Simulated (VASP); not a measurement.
## MgTe (relaxed from the h-BN structure, space group P6_3/mmc): computed properties

Computed with r2SCAN meta-GGA, VASP's PBE PAW potentials (set 64) (plane waves; VASP).

```
Item                                                                                                Result
---------------------------------------------  -----------------------------------------------------------
space group                                                                                 P6_3/mmc (194)
cell                                           a = b = 4.8613 Å, c = 6.2018 Å, α = β = 90.00°, γ = 120.00°
volume per atom                                                                             31.73 Å^3/atom
band gap (over mesh and band path)                                                                 1.15 eV
smallest direct gap (over mesh and band path)                                                      1.15 eV
band-edge character                                                                         direct, Γ to Γ
density                                                                                         3.97 g/cm³
```

```yaml
crystal:
  lattice:
    - [4.86130, 0.00000, 0.00000]
    - [-2.43065, 4.21001, 0.00000]
    - [0.00000, 0.00000, 6.20180]
  atoms:
    - { symbol: Mg, position: [0.33333, 0.66667, 0.25000] }
    - { symbol: Mg, position: [0.66667, 0.33333, 0.75000] }
    - { symbol: Te, position: [0.33333, 0.66667, 0.75000] }
    - { symbol: Te, position: [0.66667, 0.33333, 0.25000] }
```

Unless said otherwise, spin-orbit coupling is left out, though it shifts the bands of the heavy elements here.

The structure was generated: MgTe was put into the h-BN type (P6_3/mmc), which need not be its known phase. It was relaxed first, which changed the volume by -38 %. Symmetry was kept, so distortions that lower it aren't found.
